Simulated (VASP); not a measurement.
Computed with PBE GGA, VASP's PBE PAW potentials (set 64) (plane waves; VASP).

A VASP calculation is set up with these files.

KPOINTS:
```
Automatic mesh
0
Gamma
1 1 1
0 0 0
```

File POSCAR:
```
Al35N36
1
    4.6932676572    -8.1289780179     0.0000000000
    4.6932676572     8.1289780179     0.0000000000
    0.0000000000     0.0000000000    10.0192026156
Al N
35 36
Direct
  0.2220638630   0.1111472953   0.2502907763
  0.1096712905   0.2212774438   0.0004245994
  0.2223317905   0.1117116222   0.7491336992
  0.1134779417   0.2249763041   0.4996490805
  0.2241009660   0.4452535145   0.2491269705
  0.1097095275   0.5548279340   0.0003958401
  0.2238512599   0.4451350121   0.7504583054
  0.1135159430   0.5549742656   0.4996760435
  0.2220902462   0.7773593028   0.2502608361
  0.1108212496   0.8885674470   0.9997544469
  0.2223729962   0.7770539815   0.7490901679
  0.1108142700   0.8885634333   0.4998934928
  0.5541810253   0.1103173510   0.2522265931
  0.4446029862   0.2212816668   0.0003277498
  0.5548700452   0.1106720225   0.7486707687
  0.4444960531   0.2249653258   0.4996028478
  0.5542006019   0.4452872189   0.2489726671
  0.4441309461   0.5552910087   0.9853995790
  0.5542731536   0.4451342513   0.7504011390
  0.5542007036   0.7753260155   0.2490615474
  0.4446107015   0.8897680226   0.0003537012
  0.5542867426   0.7755620780   0.7504729364
  0.4445721307   0.8859407931   0.4996149209
  0.8891596322   0.1103356108   0.2522455349
  0.7774808458   0.2219385320   0.0002270293
  0.8887651824   0.1106344098   0.7486812253
  0.7774942756   0.2218986893   0.4986301703
  0.8891607614   0.4452510632   0.2521886627
  0.7781873454   0.5548205558   0.0003110066
  0.8886901669   0.4444234225   0.7486493054
  0.7744754501   0.5549427730   0.4995634273
  0.8882907414   0.7773693695   0.2502585881
  0.7782214882   0.8897648084   0.0003620255
  0.8877472325   0.7770508396   0.7490616418
  0.7744170334   0.8859401473   0.4996014612
  0.2214299175   0.1098998373   0.4416855372
  0.1099459733   0.2194821102   0.1899289778
  0.2216806139   0.1104332778   0.9404495048
  0.1106027996   0.2214717167   0.6914261761
  0.1981824143   0.4322662141   0.4322430471
  0.1100100158   0.5569448224   0.1899112051
  0.2144425121   0.4403987742   0.9439643342
  0.1105711682   0.5555250065   0.6914534667
  0.2215293739   0.7779429532   0.4416443888
  0.1107979799   0.8885888658   0.1910649566
  0.2217407167   0.7776640394   0.9404047172
  0.1108329396   0.8886066599   0.6914316997
  0.5539234118   0.1101750455   0.4429539781
  0.4425101715   0.2194995722   0.1898444538
  0.5558130713   0.1111253932   0.9403661615
  0.4438285044   0.2214766551   0.6914096928
  0.5672819230   0.4322666721   0.4320405075
  0.4441508110   0.5553136342   0.1835639588
  0.5590195086   0.4404980298   0.9439123423
  0.4441707377   0.5553429992   0.7288484284
  0.5672069565   0.8013617983   0.4320958226
  0.4425404871   0.8894798757   0.1898699575
  0.5590682814   0.7849871929   0.9440082809
  0.4438843731   0.8888304281   0.6914261503
  0.8893042186   0.1101890767   0.4429246084
  0.7774827007   0.2219272371   0.1923536537
  0.8883326840   0.1110976209   0.9403491649
  0.7774551790   0.2218837430   0.6908309096
  0.8892913845   0.4454731302   0.4429140164
  0.7800252807   0.5569787017   0.1898174298
  0.8883368464   0.4436214876   0.9403649871
  0.7779627270   0.5555443544   0.6914085917
  0.8895033830   0.7779927279   0.4416407805
  0.7800256378   0.8895213584   0.1898609773
  0.8889811263   0.7776644167   0.9403825120
  0.7779875803   0.8888250396   0.6914178355
```

### INCAR
```
ALGO  =  Fast
EDIFF  =  1E-6
ENCUT  =  400
GGA  =  PE
ISMEAR  =  0
ISPIN  =  2
ISYM  =  0
LASPH  =  .True.
LCHARG  =  .False.
LHYPERFINE  =  .True.
LORBIT  =  11
LREAL  =  Auto
LWAVE  =  .True.
MAGMOM  =  71*0.0141
NELECT  =  287.0
NELM  =  100
NELMIN  =  4
NUPDOWN  =  1
PREC  =  Normal
SIGMA  =  0.05
SYSTEM  =  Al35N36
```

POTCAR, in this order: Al N (PBE.64 set). Program: vasp_gam. Read from the step before: WAVECAR.

The resulting files:

File OSZICAR:
```
       N       E                     dE             d eps       ncg     rms          rms(c)
DAV:   1    -0.507080913839E+03   -0.50708E+03   -0.43729E-04   944   0.289E-02    0.218E-01
RMM:   2    -0.507081572830E+03   -0.65899E-03   -0.47488E-03   810   0.880E-02    0.699E-01
RMM:   3    -0.507080667879E+03    0.90495E-03   -0.19110E-03   726   0.702E-02    0.181E-01
RMM:   4    -0.507080716927E+03   -0.49048E-04   -0.35755E-04   739   0.284E-02    0.207E-02
RMM:   5    -0.507080774437E+03   -0.57510E-04   -0.78731E-05   802   0.158E-02    0.349E-02
RMM:   6    -0.507080773438E+03    0.99890E-06   -0.98777E-06   661   0.652E-03
   1 F= -.50708077E+03 E0= -.50706667E+03  d E =-.282086E-01  mag=     1.0000
```

File OUTCAR:
```
------------------------ aborting loop because EDIFF is reached ----------------------------------------
  FORCE on cell =-STRESS in cart. coord.  units (eV):
  Direction    XX          YY          ZZ          XY          YZ          ZX
  --------------------------------------------------------------------------------------
  Total       13.4019817     13.6073994      3.3681823      0.0161235      0.0111197      0.0079262
  in kB       28.0869885     28.5174892      7.0588141      0.0337906      0.0233039      0.0166112
  external PRESSURE =      21.2210973 kB  Pullay stress =       0.0000000 kB
  volume of cell :      764.49
      direct lattice vectors                 reciprocal lattice vectors
     4.693267657 -8.128978018  0.000000000     0.106535582 -0.061508347  0.000000000
     4.693267657  8.128978018  0.000000000     0.106535582  0.061508347  0.000000000
     0.000000000  0.000000000 10.019202616     0.000000000  0.000000000  0.099808342
 POSITION                                       TOTAL-FORCE (eV/Angst)
 -----------------------------------------------------------------------------------
      1.56385     -0.90164      2.50771        -0.003565     -0.006224     -0.003177
      1.55323      0.90724      0.00425        -0.003009     -0.007250     -0.002151
      1.56776     -0.89923      7.50572        -0.005626      0.000617      0.005283
      1.58846      0.90637      5.00609        -0.005886     -0.005638     -0.001856
      3.14146      1.79774      2.49605         0.002850     -0.000256      0.000735
      3.11885      3.61836      0.00397         0.001584      0.004951      0.000011
      3.13973      1.79881      7.51899        -0.005968      0.002763     -0.005027
      3.13740      3.58861      5.00636        -0.006483     -0.006308     -0.009301
      4.69068      4.51377      2.50741         0.003775      0.002241     -0.001160
      4.69040      6.32228     10.01674        -0.001050      0.006216      0.000397
      4.69058      4.50899      7.50529        -0.003727      0.004033      0.009029
      4.69035      6.32231      5.00853         0.002357      0.004114      0.004175
      3.11867     -3.60816      2.52711         0.003287     -0.004378     -0.001686
      3.12517     -1.81537      0.00328        -0.003016      0.005354      0.005875
      3.12357     -3.61088      7.50108         0.007554     -0.007475      0.001075
      3.14196     -1.78456      5.00562         0.009365     -0.000622     -0.007976
      4.69086     -0.88535      2.49451         0.000168     -0.004339      0.004769
      4.69055      0.90362      9.87292         0.006007     -0.003387     -0.012318
      4.69049     -0.88719      7.51842         0.005576     -0.005771     -0.000318
      6.23982      1.79752      2.49540         0.006830      0.004236     -0.003823
      6.26260      3.61867      0.00354        -0.002553     -0.003527      0.004512
      6.24134      1.79874      7.51914         0.020285      0.006106     -0.001793
      6.24445      3.58788      5.00574         0.004024      0.006864     -0.004264
      4.69090     -6.33104      2.52730        -0.007149      0.004546     -0.002505
      4.69054     -4.51599      0.00227        -0.000495     -0.001749     -0.000370
      4.69045     -6.32541      7.50119        -0.001084      0.006096      0.004477
      4.69042     -4.51642      4.99588         0.000742      0.007067      0.003095
      6.26275     -3.60853      2.52673        -0.005366      0.001992      0.003553
      6.25616     -1.81574      0.00312         0.008682      0.005706      0.003536
      6.25666     -3.61143      7.50087        -0.001821     -0.001186      0.007131
      6.23932     -1.78458      5.00523         0.001705     -0.007593     -0.001053
      7.81739     -0.90168      2.50739         0.003674     -0.000718     -0.006188
      7.82831      0.90673      0.00363         0.000659     -0.006918      0.002437
      7.81334     -0.89985      7.50500         0.001154     -0.000855      0.012003
      7.79250      0.90657      5.00561         0.009621     -0.003204     -0.002306
      1.55502     -0.90663      4.42534         0.002196     -0.003336     -0.005908
      1.54609      0.89042      1.90294         0.009198     -0.001439     -0.004220
      1.55870     -0.90433      9.42255         0.013797      0.001648      0.002937
      1.55851      0.90125      6.92754         0.001986      0.000127      0.005157
      2.95886      1.90286      4.33073         0.003506      0.009251     -0.005920
      3.13020      3.63312      1.90276        -0.001634     -0.009598     -0.005659
      3.07335      1.83679      9.45777         0.000118      0.001792     -0.004083
      3.12617      3.61702      6.92781         0.002021     -0.001311      0.001951
      4.69079      4.52307      4.42492        -0.001417      0.007655      0.000307
      4.69039      6.32265      1.91432         0.006103     -0.000051     -0.001571
      4.69047      4.51909      9.42211         0.002931     -0.011953      0.006273
      4.69064      6.32251      6.92759         0.000902     -0.000568     -0.002709
      3.11679     -3.60722      4.43805        -0.002122     -0.001154     -0.004425
      3.10699     -1.81285      1.90209        -0.001192      0.002747     -0.001277
      3.13012     -3.61486      9.42172         0.000642      0.001211     -0.000422
      3.12246     -1.80749      6.92737         0.001929     -0.001017      0.004775
      4.69115     -1.09754      4.32870        -0.015123      0.001984      0.003723
      4.69075      0.90364      1.83916        -0.005161     -0.002293     -0.003565
      4.69100     -0.96346      9.45725        -0.009241     -0.004473     -0.000757
      4.69099      0.90372      7.30248        -0.013648     -0.002722      0.010065
      6.42306      1.90344      4.32926        -0.003314     -0.001503      0.003186
      6.25153      3.63316      1.90235        -0.004293     -0.003493     -0.002996
      6.30801      1.83649      9.45821        -0.000554      0.010236     -0.009998
      6.25479      3.61696      6.92754        -0.002257     -0.002719      0.004129
      4.69089     -6.33341      4.43775        -0.002727      0.001524     -0.000295
      4.69050     -4.51610      1.92723         0.003667      0.004092     -0.006713
      4.69059     -6.31813      9.42155         0.002011      0.004626      0.006253
      4.69017     -4.51623      6.92157        -0.000690      0.003559      0.004676
      6.26441     -3.60779      4.43765         0.005439      0.002711     -0.001320
      6.27492     -1.81314      1.90182        -0.007831      0.001687      0.000202
      6.25124     -3.61508      9.42171        -0.004065     -0.003721      0.001257
      6.25851     -1.80803      6.92736        -0.004477      0.000225     -0.002148
      7.82601     -0.90647      4.42489        -0.000570     -0.006144     -0.001918
      7.83563      0.89009      1.90226        -0.007961      0.000511      0.000191
      7.82201     -0.90489      9.42188        -0.004615      0.005395      0.004746
      7.82280      0.90100      6.92746        -0.006653      0.001005      0.001254
 -----------------------------------------------------------------------------------
    total drift:                               -0.005219      0.000667     -0.004234
  FREE ENERGIE OF THE ION-ELECTRON SYSTEM (eV)
  ---------------------------------------------------
  free  energy   TOTEN  =      -507.0807734377 eV

  energy  without entropy=     -507.0525647914  energy(sigma->0) =     -507.06666911

 total charge

# of ion       s       p       d       tot
------------------------------------------
    1        0.364   0.439   0.000   0.803
    2        0.366   0.445   0.000   0.811
    3        0.364   0.439   0.000   0.803
    4        0.369   0.448   0.000   0.817
    5        0.363   0.436   0.000   0.799
    6        0.366   0.445   0.000   0.811
    7        0.365   0.447   0.000   0.812
    8        0.369   0.448   0.000   0.817
    9        0.364   0.439   0.000   0.803
   10        0.364   0.437   0.000   0.801
   11        0.364   0.439   0.000   0.803
   12        0.366   0.441   0.000   0.807
   13        0.363   0.434   0.000   0.797
...
```
(Selected blocks of OUTCAR.)

At this cut-off the stress carries a Pulay error, which pulls relaxed volumes low. The cell is charged, with a uniform compensating background.  The supercell is sampled at Γ alone, which is coarse: total energies, pressure and levels can be off, energies of defects by several tenths of an eV.

The cell is a supercell with a defect, built from AlN (wurtzite): vac_Al, charge -2. Its one hole is shared by smearing between near-degenerate spin-down levels, in a nearly threefold-symmetric geometry. A distorted state with the hole localised on one nitrogen was not tried here and may lie lower.
